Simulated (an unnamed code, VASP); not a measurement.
## TaS2 (1T-TaS2 monolayer): VASP beside the unnamed code

One calculation is typed for both programs; each brings its own data sets. How far apart do they land? Of the first pair: The structure shown is the start of the unnamed-code relaxation below; VASP solves that cell, so the two are compared at the walk's first step.

Main program and level: unnamed code; plane waves, with VASP 6.6.1 beside it; PBEsol with D3(BJ).

## Step 1: Set-up

The cell holds 3 atoms: 2 S and 1 Ta. Its edges and angles: a = 3.340 Å, b = 3.340 Å, c = 37.988 Å, α = 90.0°, β = 90.0°, γ = 120.0°. Vacuum lies along c.

## Step 2: unnamed code: relaxation, PBEsol with D3(BJ)

The unnamed code runs on its default PAW (the set named soft_2) files.

The two programs are compared at the cell with which this relaxation starts, whose forces are those of its first step.

File input.yaml:

```yaml
crystal:
  lattice:
    - [3.34, 0.0, 0.0]
    - [-1.67, 2.8925248486, 0.0]
    - [0.0, 0.0, 37.9879602423]
  atoms:
    - { symbol: S, position: [0.6666666667, 0.3333333333, 0.4540912408] }
    - { symbol: Ta, position: [0.0, 0.0, 0.5], spin: 1.0 }
    - { symbol: S, position: [0.3333333333, 0.6666666667, 0.5459087592] }
  periodic: [true, true, false]
magnetization:
  spin_polarized: true
kpoints:
  mp_grid: { grid: [12, 12, 1] }
hamiltonian:
  xc: pbesol
  dispersion: d3bj
scf:
  occupations: { method: fermi_dirac, width: 0.05 }
  convergence: { dr2_threshold: 1.0e-09 }
relax:
  f_tol: 0.004
  max_steps: 90
  cell: {}
output:
  write_potential: true
  write_density: true
  volumetric_format: npy
```

The run is started by

```
> dft run input.yaml --threads 4 --pin off --max-ram 6144MiB --backend cpu --events-out ev --progress --plain --runs-dir out
```

Numbers of over 12 decimals in the logs are rounded to 6 here.

Output:

```text
Warning: relax.cell: scf.convergence.dr2_threshold = 1e-9 eV is looser than the 1.64903054702e-10 eV advised for a relaxation that steers and ends on the stress (1e-10 eV for each atom of the cell: 3, times the square of relax.cell.stress_2d_tol = 0.05 N/m over 13.5 Å (the atoms' height at the walk's start and 5 Å past either face), 3.707e-2 GPa, over a crystal's default 0.05). What an SCF threshold leaves in a stress goes as its square root, and in the free energy as the threshold itself, and one threshold admits the most on a small cell: [figures from the program's tests cut] Set scf.convergence.dr2_threshold to 1.64903054702e-10 eV or tighter. [rest of the remark cut]
Engine: dft, x86_64-unknown-linux-gnu
Pseudopotentials: kind: paw
Pseudopotential: S, paw, valence charge 6, recommended cutoff 420 eV (normal), S.paw
Pseudopotential: Ta, paw, valence charge 13, recommended cutoff 420 eV (normal), Ta.paw
Functional definition: PBEsol
  exchange = pbesol_x
  correlation = pbesol_c
Crystal: 3 atoms, lattice volume = 367.003 Å³
Basis set: ecut = 420 eV, 7291 PW (Γ), exchange–correlation on 48×48×512 points (8 copies of the dense FFT grid, shifted against one another)
Bands: 17, of which v1, the nominal top of the filled ones, is band 13 counted from 1 (12 counted from 0)
Symmetry: 12 space group operations
Space group: P-3m1 (ITA 164), of the structure as read, at distance tolerance 7.2e-5 Å
Magnetic group: BNS 164.85 (UNI 1315), of the structure as read, at distance tolerance 7.2e-5 Å
k-points: 19 of 144
Non-local potential: S, projectors of the file, l = 0: 2, l = 1: 2, l = 2: 2
Non-local potential: Ta, projectors of the file, l = 0: 3, l = 1: 2, l = 2: 2, l = 3: 1
PAW form: soft (Blöchl's): semilocal exchange-correlation on the pseudo side does not see the compensation charge
PAW frozen core: S, regenerated for the run's functional, and the local potential with it (the file was generated under x = pbe(κ = 0.804, μ = 0.219515), c = pbe(β = 0.066725))
PAW frozen core: Ta, regenerated for the run's functional, and the local potential with it (the file was generated under x = pbe(κ = 0.804, μ = 0.219515), c = pbe(β = 0.066725))
PAW one-centre angular grid: S, 110 points (default); XC on 64 Gauss nodes
PAW one-centre angular grid: Ta, 590 points (default); XC on 64 Gauss nodes
Initial density: superposition of atomic densities (neutral atoms: chi_scale 0, normalization atom)
Starting moments: Σ|m| = 1 μB on 1 of 3 sites
Initial wavefunctions: pseudopotential atomic-orbital guess
Functional: x = pbesol(κ = 0.804, μ = 0.123457), c = pbesol(β = 0.046)
SCF iter   1: F=—  HF=-11579.959018 eV  |F-HF|=—  |Δ(HF+E_count)|=         —  Δρ=1.10e-2 (↑1.10e-2 ↓8.22e-3)  dr2=1.78e0  dr2_m=4.50e-2  M=0.438 μB ∫|m|=0.587 μB  β_m=0.30  ethr=3.10e-3  ⟨swp⟩=15.4  Hψ=6275  notcnv=0
Mixer restart at iter 1: flushing history
preconditioner: auto → LDOS  [metal: Δε(μ)=0.088 eV  Ē_g=8.421 eV  σ=0.050 eV  W_gap=0.38  n_scr=20 (ndim 8)  ℏωp=8.0 eV  f_vac=0.796  D(μ)=1.17/eV (n_scr^D=8)]
spin=Collinear: LDOS preconditioning applied to the charge; magnetization (m = ρ↑ − ρ↓) channel mixes plain (no charge-response kernel on spin).
SCF iter   2: F=—  HF=-11579.603090 eV  |F-HF|=—  |Δ(HF+E_count)|=   3.56e-1  Δρ=7.28e-3 (↑7.28e-3 ↓5.15e-3)  dr2=6.16e-1  dr2_m=2.62e-2  M=0.388 μB ∫|m|=0.540 μB  β_m=0.50  ethr=3.10e-3  ⟨swp⟩=3.1  Hψ=1412  notcnv=0  defer=1
preconditioner: auto → Resta (q_TF=auto, 1.744 Å⁻¹)  ε∞=1.9  [insulator: Δε(μ)=0.145 eV  Ē_g=8.219 eV  σ=0.050 eV  W_gap=0.55  n_scr=20 (ndim 8)  ℏωp=8.0 eV  f_vac=0.798  D(μ)=1.20/eV (n_scr^D=8)  ε∞_Penn≈1.9  vacuum switching on, ρ_ref=4.9e-3 e/Å³]
spin=Collinear: Resta preconditioning applied to the charge; magnetization (m = ρ↑ − ρ↓) channel mixes plain (no charge-response kernel on spin).
SCF iter   3: F=—  HF=-11579.498490 eV  |F-HF|=—  |Δ(HF+E_count)|=   1.05e-1  Δρ=2.35e-3 (↑1.96e-3 ↓2.35e-3)  dr2=4.94e-2  dr2_m=5.32e-3  M=0.279 μB ∫|m|=0.412 μB  β_m=0.58  ethr=2.46e-3  ⟨swp⟩=4.3  Hψ=1702  notcnv=0  defer=1
SCF iter   4: F=—  HF=-11579.533203 eV  |F-HF|=—  |Δ(HF+E_count)|=         —  Δρ=2.50e-3 (↑2.50e-3 ↓1.44e-3)  dr2=2.88e-2  dr2_m=1.09e-2  M=0.135 μB ∫|m|=0.206 μB  β_m=0.58  ethr=1.97e-4  ⟨swp⟩=4.1  Hψ=1700  notcnv=0  defer=1
[...]
SCF iter   7: F=-11580.220742 eV  HF=-11580.220742 eV  |F-HF|=3.64e-9  |Δ(HF+E_count)|=   8.09e-9  Δρ=5.61e-8 (↑5.24e-8 ↓5.61e-8)  dr2=2.15e-11  dr2_m=1.02e-13  M=-0.000 μB ∫|m|=0.000 μB  ethr=3.13e-12  ⟨swp⟩=8.5  Hψ=4972  notcnv=0
the starting moments were not kept: the SCF closed with an absolute magnetisation of 9.3e-7 μB, where they sum to 1 μB in size (1 site). That is at most 0.1 of that sum. Measured as dr2_m measures the in/out step, that magnetisation stands 1.0e-13 eV from none, at or under the dr2_threshold of 1.0e-9 eV: it is no larger than a step whose dr2_m would equal this threshold.
SCF 4 converged in 7 iterations: F = -11580.220742 eV  dr2 = 2.15e-11
relax step   4: F+E_penalty+E_count = -11580.22074195 eV  Δ(F+E_penalty+E_count) = -4.309e-4 eV  max|allowed force component| = 2.244e-3 eV/Å  Δτ_max = 0.0051 Å  P = -0.005 N/m  Ω = 358.449 Å³  energy of the carried Pulay correction = +1.734e-4 eV  fix = [c, alpha, beta]  reactions: c -0.000 N/m  (7 SCF iters, accepted)
Initial wavefunctions: pseudopotential atomic-orbital guess (no wavefunctions were taken with the density)
iter 1 solved again at ethr=1.30e-7 eV; its pass at ethr=3.10e-3 eV (dr2=3.24e-5 eV) is discarded
SCF iter   1: F=—  HF=-11580.220560 eV  |F-HF|=—  |Δ(HF+E_count)|=         —  Δρ=4.72e-6 (↑4.71e-6 ↓4.72e-6)  dr2=3.48e-8  dr2_m=2.69e-13  M=-0.000 μB ∫|m|=0.000 μB  β_m=0.65  ethr=1.30e-7  ⟨swp⟩=6.6  Hψ=9726  notcnv=0
preconditioner: auto → LDOS  [metal: Δε(μ)=0.070 eV  Ē_g=8.839 eV  σ=0.050 eV  W_gap=0.32  n_scr=18 (ndim 8)  ℏωp=8.1 eV  f_vac=0.813  D(μ)=1.54/eV (n_scr^D=10)]
spin=Collinear: LDOS preconditioning applied to the charge; magnetization (m = ρ↑ − ρ↓) channel mixes plain (no charge-response kernel on spin).
SCF iter   2: F=—  HF=-11580.220560 eV  |F-HF|=—  |Δ(HF+E_count)|=   2.19e-7  Δρ=1.64e-6 (↑1.64e-6 ↓1.64e-6)  dr2=4.61e-9  dr2_m=3.58e-14  M=-0.000 μB ∫|m|=0.000 μB  β_m=0.62  ethr=1.39e-10  ⟨swp⟩=4.2  Hψ=1859  notcnv=0
SCF iter   3: F=—  HF=-11580.220560 eV  |F-HF|=—  |Δ(HF+E_count)|=   6.03e-9  Δρ=2.21e-7 (↑2.21e-7 ↓2.21e-7)  dr2=3.15e-10  dr2_m=7.87e-15  M=-0.000 μB ∫|m|=0.000 μB  β_m=0.59  ethr=1.84e-11  ⟨swp⟩=3.6  Hψ=1451  notcnv=0
SCF iter   4: F=-11580.220560 eV  HF=-11580.220560 eV  |F-HF|=7.60e-10  |Δ(HF+E_count)|=   1.67e-9  Δρ=5.76e-8 (↑5.76e-8 ↓5.72e-8)  dr2=1.22e-11  dr2_m=2.35e-15  M=-0.000 μB ∫|m|=0.000 μB  ethr=1.26e-12  ⟨swp⟩=12.3  Hψ=5694  notcnv=0
the starting moments were not kept: the SCF closed with an absolute magnetisation of 1.3e-7 μB, where they sum to 1 μB in size (1 site). That is at most 0.1 of that sum. Measured as dr2_m measures the in/out step, that magnetisation stands 2.3e-15 eV from none, at or under the dr2_threshold of 1.0e-9 eV: it is no larger than a step whose dr2_m would equal this threshold.
SCF 5 converged in 4 iterations: F = -11580.220560 eV  dr2 = 1.22e-11
relax step   5: F+E_penalty+E_count = -11580.22055952 eV  Δ(F+E_penalty+E_count) = +1.824e-4 eV  max|allowed force component| = 2.171e-3 eV/Å  Δτ_max = 0.0000 Å  P = -0.005 N/m  Ω = 358.449 Å³  fix = [c, alpha, beta]  reactions: c -0.000 N/m  stress off target by 5.27e-3 N/m on what of the cell is left free  SCF on the basis re-selected at this cell (its energy is not comparable with the rows above)  (4 SCF iters)
basis re-selected at this cell: Δ(F+E_penalty+E_count) = +1.824e-4 eV, ΔP = -0.000 N/m vs the last step (what re-selecting the basis moved, of the pressure what is left beyond the Pulay correction that the steps carried, after the strain that the cell walked since its last selection, with what the two solves' SCF thresholds leave and, on support functions, any second-order correction that the steps lacked; it is no m [...]
WARN: The input density's exchange-correlation potential varies sharply where the density is thin. Do not read a vacuum level from v_tot or v_xc, or from such a field of the output density. On a cell that repeats whose density bears no net charge and no dipole along the vacuum's axis use v_es (v_loc + v_h of the components); under efield.dipole_correction with no amplitude use v_es + v_field, which holds any external [...]
SCF converged after 4 iterations
Magnetization: -0.0000 μB (12.5000 up, 12.5000 down)
Absolute magnetization: 0.0000 μB (∫|ρ↑−ρ↓|, with the PAW one-centre terms)
Spin contamination: 0.0000 ħ² per cell (⟨S²⟩ above its minimum at these occupations)
Per-site moments (μB) at R_I (Å): [(6.663126774980124e-9, 1.011002), (-5.9092849773118874e-8, 1.011002), (6.663126763472508e-9, 1.011002)]
Free energy (F): -11580.220560 eV
Harris-Foulkes:  -11580.220560 eV  (|F-HF|=7.60e-10)
Internal energy: -11580.208029 eV  (E = F + TS)
E sigma→0 (E₀):  -11580.214294 eV
Entropy (-TS):   -0.012530 eV (-4.177 meV/atom)
Fermi energy:    -5.060985 eV
--- Per-component energies (eV) ---
  E_band       = -576.690409
  E_kinetic    = 581.155215
  E_local      = -49658.599427  (includes V_loc(G=0)·N_el)
  E_nonlocal   = 74.455671
  E_hartree    = 24465.600040
  E_xc         = -409.983538
  E_vxc        = -379.456084  (∫ρ·V_xc dr)
  E_paw        = -9441.039414  (= ΣΔE_a)
  E_vpaw       = -125.446103  (= ΣTr[D̂ρ^β])
  E_aug_tail   = 0.000145  (compensation charges beyond the density's cutoff)
  E_ewald      = 22808.570727
  E_disp       = -0.704994  (pairwise vdW)
  E_core_change = 0.337545  (= ΣΔE_core)
  E_smearing   = -0.012530  (= −TS)
  E_closure    = 0.000000  (closes the sum)
  Σ components = -11580.220560   (vs F -11580.220560, Δ=0.00e0)
--- Forces (eV/Å), atoms counted from 1 ---
  atom   1  S     -0.00000000    -0.00000000     0.00217111
  atom   2  Ta     0.00000000    -0.00000000     0.00000000
  atom   3  S      0.00000000     0.00000000    -0.00217111
  max |Σ_I F_I| component: 4.34e-19 eV/Å
--- 2D stress c σ (N/m, compression-positive) ---
       -0.005273      -0.000000       0.000000
        0.000000      -0.005273      -0.000000
        0.000000      -0.000000      -0.000000
  P = ½ c Tr σ = -0.0053 N/m
--- Band table (eV; the first three rows and the last of 38) ---
  k-point 0 ↑: bands = [... 9 lower, -7.7957, -5.6212, -5.6212, -4.8898, -4.8898, -4.7881, -0.9242, -0.9242]
  k-point 1 ↑: bands = [... 9 lower, -7.4757, -6.5046, -6.0869, -4.9177, -4.4000, -4.3684, -1.2890, -0.9575]
  k-point 2 ↑: bands = [... 9 lower, -7.9118, -7.1351, -6.6453, -5.2003, -3.8787, -3.7709, -1.6577, -0.9540]
  k-point 18 ↓: bands = [... 9 lower, -8.7121, -8.7121, -8.5810, -3.4640, -3.4025, -3.4025, -0.5133, -0.5133]
  the weakly bound empty levels are not read free of the cell's end (no_gap_told)
--- Relaxed structure (4 steps of the walk, 4 accepted, 1 SCFs on fresh bases) ---
  F+E_penalty+E_count = -11580.22055952 eV   max|allowed force component| = 2.171e-3 eV/Å   (the final SCF, on the basis selected at the relaxed cell)
  cell:  # Å, volume = 358.4490 Å³
    - [3.300847, 0.0, 0]
    - [-1.650423, 2.858617, 0]
    - [0, 0, 37.9879602423]
  atoms:
    - { symbol: S, position: [0.666667, 0.333333, 0.459431] }
    - { symbol: Ta, position: [0, 0, 0.5] }
    - { symbol: S, position: [0.333333, 0.666667, 0.540569] }
```

Elapsed: 12 s, on 4 threads of Intel Xeon 6975P-C (Granite Rapids), shared host; peak memory 0.84 GiB.

[end of part 1 of 2]

[Lines on the potential files, build, host, timing and source positions are cut from VASP's logs without a mark.]

[Logs are printed without paths, hosts, clocks, repeated set-up lines and the standing remarks that a program may print on its own settings, such as how far it seeks lower states.]

[Hosts, paths, dates, database ids (printed as entryN), source tags and the programs' standing remarks are cut or masked in the printed files.]

[VASP runs that did not converge can be left out without a line of their own.]
